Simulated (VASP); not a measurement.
Calculation: optB86b-vdW, VASP's PBE PAW potentials (set 64) (plane waves; VASP).

VASP ran on this input.

File POSCAR:
```
Mg2Sn
1
    0.0000000000     3.3722823566     3.3722823566
    3.3722823566     0.0000000000     3.3722823566
    3.3722823566     3.3722823566    -0.0000000000
Mg Sn
2 1
Direct
  0.2500000000   0.2500000000   0.2500000000
  0.7500000000   0.7500000000   0.7500000000
  0.0000000000   0.0000000000   0.0000000000
```

**KPOINTS**
```
Automatic mesh
0
Gamma
7 7 7
0 0 0
```

INCAR:
```
! general
SYSTEM  =Mg2Sn
PREC    =Accurate
ENCUT   =520
LREAL   =.FALSE.
LASPH   =.TRUE.

! electronic loop
EDIFF   =1E-6
NELM    =100
ALGO    =Normal
LMAXMIX =4

! smearing
ISMEAR  =1
SIGMA   =0.1

! functional
GGA     =MK
LUSE_VDW=.TRUE.
AGGAC   =0.0
PARAM1  =0.1234
PARAM2  =1.0

! ions
IBRION  =2
NSW     =60
ISIF    =3
EDIFFG  =-0.02

! output
LWAVE   =.FALSE.
LCHARG  =.FALSE.
```

POTCAR, in this order: Mg Sn_d (PBE.64 set). Program: vasp_std.

Output of the run:

File OSZICAR:
```
       N       E                     dE             d eps       ncg     rms          rms(c)
DAV:   1     0.938610785011E+02    0.93861E+02   -0.85353E+03   525   0.144E+03
DAV:   2     0.516619550376E+01   -0.88695E+02   -0.86568E+02   520   0.310E+02
DAV:   3    -0.166354078558E+01   -0.68297E+01   -0.67077E+01   663   0.851E+01
DAV:   4    -0.183277675898E+01   -0.16924E+00   -0.16918E+00   590   0.143E+01
DAV:   5    -0.183995074436E+01   -0.71740E-02   -0.71738E-02   740   0.283E+00    0.328E+00
DAV:   6    -0.158868832391E+01    0.25126E+00   -0.31113E-01   625   0.254E+00    0.184E+00
DAV:   7    -0.152999426269E+01    0.58694E-01   -0.24892E-01   595   0.335E+00    0.475E-01
DAV:   8    -0.153275316637E+01   -0.27589E-02   -0.16418E-02   635   0.174E+00    0.180E-01
DAV:   9    -0.153314033884E+01   -0.38717E-03   -0.16545E-03   635   0.515E-01    0.363E-02
DAV:  10    -0.153312081366E+01    0.19525E-04   -0.13796E-04   619   0.751E-02    0.131E-02
DAV:  11    -0.153313207481E+01   -0.11261E-04   -0.38169E-05   568   0.598E-02    0.880E-03
DAV:  12    -0.153313235367E+01   -0.27886E-06   -0.13897E-06   545   0.161E-02
   1 F= -.15331324E+01 E0= -.15330778E+01  d E =-.153313E+01
       N       E                     dE             d eps       ncg     rms          rms(c)
DAV:   1    -0.154324563702E+01   -0.10114E-01   -0.20060E-01   645   0.760E+00    0.506E-01
DAV:   2    -0.153528832179E+01    0.79573E-02   -0.15245E-02   645   0.206E+00    0.225E-01
DAV:   3    -0.153369428936E+01    0.15940E-02   -0.42055E-03   660   0.103E+00    0.436E-02
DAV:   4    -0.153357761500E+01    0.11667E-03   -0.19196E-04   561   0.139E-01    0.129E-02
DAV:   5    -0.153356438626E+01    0.13229E-04   -0.12041E-05   783   0.320E-02    0.487E-03
DAV:   6    -0.153355951864E+01    0.48676E-05   -0.43860E-06   500   0.344E-02    0.175E-03
DAV:   7    -0.153355914824E+01    0.37041E-06   -0.20112E-07   305   0.570E-03
   2 F= -.15335591E+01 E0= -.15335587E+01  d E =-.426795E-03
```

**OUTCAR**
```
------------------------ aborting loop because EDIFF is reached ----------------------------------------
  FORCE on cell =-STRESS in cart. coord.  units (eV):
  Direction    XX          YY          ZZ          XY          YZ          ZX
  --------------------------------------------------------------------------------------
  Total       -0.0209201     -0.0209201     -0.0209201      0.0000000      0.0000000     -0.0000000
  in kB       -0.4336676     -0.4336676     -0.4336676      0.0000000      0.0000000     -0.0000000
  external PRESSURE =      -0.4336676 kB  Pullay stress =       0.0000000 kB
  volume of cell :       77.29
      direct lattice vectors                 reciprocal lattice vectors
     0.000000000  3.380874368  3.380874368    -0.147890736  0.147890736  0.147890736
     3.380874368  0.000000000  3.380874368     0.147890736 -0.147890736  0.147890736
     3.380874368  3.380874368  0.000000000     0.147890736  0.147890736 -0.147890736
  FREE ENERGIE OF THE ION-ELECTRON SYSTEM (eV)
  ---------------------------------------------------
  free  energy   TOTEN  =        -1.5335591482 eV

  energy  without entropy=       -1.5335577014  energy(sigma->0) =       -1.53355867

 reached required accuracy - stopping structural energy minimisation
```
(Selected blocks of OUTCAR.)

### CONTCAR
```
Mg2Sn
   1.00000000000000
     0.0000000000000000    3.3808743675887243    3.3808743675887243
     3.3808743675887243    0.0000000000000000    3.3808743675887243
     3.3808743675887243    3.3808743675887243    0.0000000000000000
  Mg              Sn
     2     1
Direct
     0.2500000000000000    0.2500000000000000    0.2500000000000000
     0.7500000000000000    0.7500000000000000    0.7500000000000000
     1.0000000000000000    0.0000000000000000    1.0000000000000000
```

The compound is Mg2Sn in the antifluorite structure. This run relaxes it. Symmetry was kept, so distortions that lower it aren't found. The start is the result of an earlier pass.
